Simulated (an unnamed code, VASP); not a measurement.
# Cross-check of K3SCl between VASP and the unnamed code, part 2 of 2

Wanted: the spread between two codes on one cell, functional and k mesh. The cell is generated by rule, not measured, and may not be a known phase. Of the first pair: The two relaxations start from unlike cells of this crystal (the structure described is the unnamed code's start), so only their ends are compared.

VASP 6.6.1 and the unnamed code.

So far: Starting point; VASP: relaxation of cell and atoms, PBE; the unnamed code: relaxation of cell and atoms, PBE; Comparison.

### Step 5. VASP: dielectric response, PBE

Level of this step: PBE; plane waves and PAW (Cl, S, K_sv); invented cell (VASP).

The response to a field tests empty states and converges slowly with the mesh.

Contents of INCAR:

```
SYSTEM = K3SCl
PREC = Accurate
ENCUT = 400
EDIFF = 1E-08
NELM = 120
ISMEAR = 0
SIGMA = 0.01
LREAL = .FALSE.
ALGO = Normal
GGA = PE
NBANDS = 26
LORBIT = 11
LWAVE = .FALSE.
LCHARG = .FALSE.
ISIF = 2
LEPSILON = .TRUE.
LASPH = .TRUE.
GGA_COMPAT = .FALSE.
EFERMI = MIDGAP
KPAR = 2
```

Contents of POSCAR:

```
K3SCl
1.0
    5.9699615649      0.0000000000      0.0000000000
    0.0000000000      5.9699615649      0.0000000000
    0.0000000000      0.0000000000      5.9699615649
Cl S K
1 1 3
Direct
    0.0000000000      0.0000000000      0.0000000000
    0.5000000000      0.5000000000      0.5000000000
    0.5000000000      0.5000000000      0.0000000000
    0.5000000000      0.0000000000      0.5000000000
    0.0000000000      0.5000000000      0.5000000000
```

Contents of KPOINTS:

```
Automatic mesh
0
Gamma
4 4 4
0 0 0
```

The projector-augmented-wave data sets are Cl, S and K_sv (PBE family, release 64).

Launch:

```console
mpirun -np 2 vasp_std
```

Numbers of over 12 decimals in the logs are rounded to 6 here.

Log:

```text
[... set-up lines as in an earlier step ...]
 entering main loop
       N       E                     dE             d eps       ncg     rms          rms(c)
DAV:   1     0.257355793801E+03    0.25736E+03   -0.15428E+04   520   0.106E+03
DAV:   2     0.570964970113E+01   -0.25165E+03   -0.24778E+03   684   0.303E+02
DAV:   3    -0.170970855952E+02   -0.22807E+02   -0.22762E+02   720   0.756E+01
DAV:   4    -0.178760890313E+02   -0.77900E+00   -0.77722E+00   788   0.147E+01
[...]
DAV:  18    -0.152884556102E+02   -0.20352E-07   -0.52611E-09   478   0.376E-04    0.116E-04
DAV:  19    -0.152884556259E+02   -0.15673E-07   -0.11526E-09   402   0.205E-04    0.476E-05
DAV:  20    -0.152884556242E+02    0.16953E-08   -0.45009E-10   294   0.917E-05
   1 F= -.15288456E+02 E0= -.15288456E+02  d E =0.000000E+00
 Linear response reoptimize wavefunctions to high precision
DAV:   1    -0.152884556231E+02    0.11119E-08   -0.13697E-10   300   0.571E-05
DAV:   2    -0.152884556231E+02   -0.17735E-10   -0.69578E-11   282   0.343E-05
 Linear response G [H, r] |phi>, progress :
  Direction:   1
[...]
RMM:  21    -0.100998066774E+01    0.24928E-07   -0.33674E-08   932   0.120E-04    0.239E-04
RMM:  22    -0.100998071059E+01   -0.42852E-07   -0.29489E-07   814   0.101E-04    0.244E-04
 change of polarisation eV/A/(eV/A) component  2 :    -0.061     1.775    -0.004
 dielectric tensor                  component  2 :    -0.052     2.509    -0.004
 Linear response to external field, progress :
  Direction:   3
       N       E                     dE             d eps       ncg     rms          rms(c)
RMM:   1    -0.968580638112E+00   -0.96858E+00   -0.31127E+00  1900   0.475E+00
RMM:   2    -0.104005398718E+01   -0.71473E-01   -0.13524E-01  1939   0.110E+00    0.219E+00
RMM:   3    -0.912626493872E+00    0.12743E+00   -0.30741E-01  1590   0.215E+00    0.101E+00
RMM:   4    -0.943539121685E+00   -0.30913E-01   -0.19167E-01  1759   0.161E+00    0.407E-01
[...]
RMM:  21    -0.100998064830E+01   -0.17912E-07   -0.10094E-07   873   0.115E-04    0.787E-05
RMM:  22    -0.100998060569E+01    0.42614E-07   -0.61388E-08   727   0.950E-05    0.778E-05
RMM:  23    -0.100998061431E+01   -0.86193E-08    0.30162E-08   752   0.848E-05    0.671E-05
 change of polarisation eV/A/(eV/A) component  3 :    -0.014    -0.052     1.775
 dielectric tensor                  component  3 :    -0.011    -0.044     2.509
 Born effective charges drift removed
```

From OUTCAR (step 5):

```text
  Total        0.0716428      0.0716428      0.0716428     -0.0000000     -0.0000000      0.0000000
  in kB        0.5394717      0.5394717      0.5394717     -0.0000000     -0.0000000      0.0000000
  external PRESSURE =       0.5394717 kB  Pullay stress =       0.0000000 kB

 POSITION                                       TOTAL-FORCE (eV/Angst)
 -----------------------------------------------------------------------------------
      0.00000      0.00000      0.00000         0.000000      0.000000      0.000000
      2.98498      2.98498      2.98498         0.000000      0.000000      0.000000
      2.98498      2.98498      0.00000         0.000000      0.000000      0.000000
      2.98498      0.00000      2.98498         0.000000      0.000000      0.000000
      0.00000      2.98498      2.98498         0.000000      0.000000      0.000000
 -----------------------------------------------------------------------------------
    total drift:                                0.000000      0.000000     -0.000000

 MACROSCOPIC STATIC DIELECTRIC TENSOR (including local field effects in DFT)
 ------------------------------------------------------
           2.509212    -0.000000    -0.000000
          -0.000000     2.509212    -0.000000
           0.000000     0.000000     2.509212
 ------------------------------------------------------

[... 1 part as in an earlier step ...]

[... 1 further part left out ...]
```

### Step 6. The unnamed code: dielectric response, PBE

The same cell, functional and mesh now go to the unnamed code, which takes its cutoff from its data sets.

The cell is taken from a series of runs on this material, whose earlier steps may have relaxed, scaled, displaced or heated it; both programs get it as it stands.

Contents of input.yaml:

```yaml
crystal:
  lattice:
    - [5.9699615649, 0.0, 0.0]
    - [0.0, 5.9699615649, 0.0]
    - [0.0, 0.0, 5.9699615649]
  atoms:
    - { symbol: Cl, position: [0.0, 0.0, 0.0] }
    - { symbol: S, position: [0.5, 0.5, 0.5] }
    - { symbol: K, position: [0.5, 0.5, 0.0] }
    - { symbol: K, position: [0.5, 0.0, 0.5] }
    - { symbol: K, position: [0.0, 0.5, 0.5] }
kpoints:
  mp_grid: { grid: [4, 4, 4] }
hamiltonian:
  xc: pbe
scf:
  occupations: { method: fixed }
dielectric: {}
```

Launch:

```console
dft run input.yaml --threads 4 --pin off --max-ram 17510MiB --backend cpu --events-out ev --progress --plain --runs-dir out
```

Log:

```text
[...]
Crystal: 5 atoms, lattice volume = 212.772 Å³
Basis set: ecut = 420 eV, 4139 PW (Γ), exchange–correlation on 80×80×80 points (8 copies of the dense FFT grid, shifted against one another)
Bands: 25, of which v1, the nominal top of the filled ones, is band 20 counted from 1 (19 counted from 0)
Symmetry: 48 space group operations
k-points: 18 of 64 (irreducible under 8 space group operations, time reversal used)
[...]
site 2:
[...]
site 3:
[...]
0.00000    0.00000    0.94784
    site 4:
         1.33033    0.00000    0.00000
         0.00000    0.94784    0.00000
         0.00000    0.00000    0.94784
  Z* charge neutrality: 6.093e-4 e pre-enforcement
  solved inside a basis spanned on kpoints, on 6×6×6 k-points, its susceptibility summed on 8×8×8: ε∞ is read to err by 5.0e-3, Z* by 1.0e-2 e (field_mesh: kpoints solves on kpoints); Z* is corrected for what the basis lacks
[key lines of the parts left out:]
SCF converged after 9 iterations
Free energy (F): -6601.142081 eV
Fermi energy:    1.358555 eV
```

The job ended after 16 s (4 threads of Arm Neoverse V2, shared host; peak memory 0.79 GiB).

### Step 7. Side by side

What differs besides the data sets and the points named for the pairs above, as far as they apply: fixed occupations in the unnamed code, narrow Gaussian smearing in VASP; VASP's response is taken on the typed mesh, the unnamed code refines its own for the field response alone; the cutoff is 420 eV in the unnamed code and 400 eV in VASP. Total energies have different zeros and are not compared.

Both answers:

| quantity | unnamed code | VASP | difference |
| --- | --- | --- | --- |
| ε∞ xx | 2.49 | 2.51 | -0.94 % |
| ε∞ yy | 2.49 | 2.51 | -0.94 % |
| ε∞ zz | 2.49 | 2.51 | -0.94 % |
| Born charge of Cl1 (mean of the diagonal) (e) | -1.31 | -1.31 | 0.00 |
| Born charge of S2 (mean of the diagonal) (e) | -1.92 | -1.93 | +0.01 |
| Born charge of K3 (mean of the diagonal) (e) | 1.08 | 1.08 | 0.00 |

### Step 8. What came out

- difference in volume (relaxation of cell and atoms, PBE): -0.41 %
- difference in ε∞ xx (dielectric response, PBE): -0.94 %

**Reading.** The difference in volume is -0.41 % (relaxation of cell and atoms, PBE), within the 1.2 % picked in this series as the mark of a large difference, as far as the stopping tolerances let one tell. Such differences can come from data sets, numerical settings and the points named under the comparisons, not from the functional's error against experiment.

[Lines on the potential files, build, host, timing and source positions are cut from VASP's logs without a mark.]

[Logs are printed without paths, hosts, clocks, repeated set-up lines and the standing remarks that a program may print on its own settings, such as how far it seeks lower states.]

[Hosts, paths, dates, database ids (printed as entryN), source tags and the programs' standing remarks are cut or masked in the printed files.]

[VASP runs that did not converge can be left out without a line of their own.]
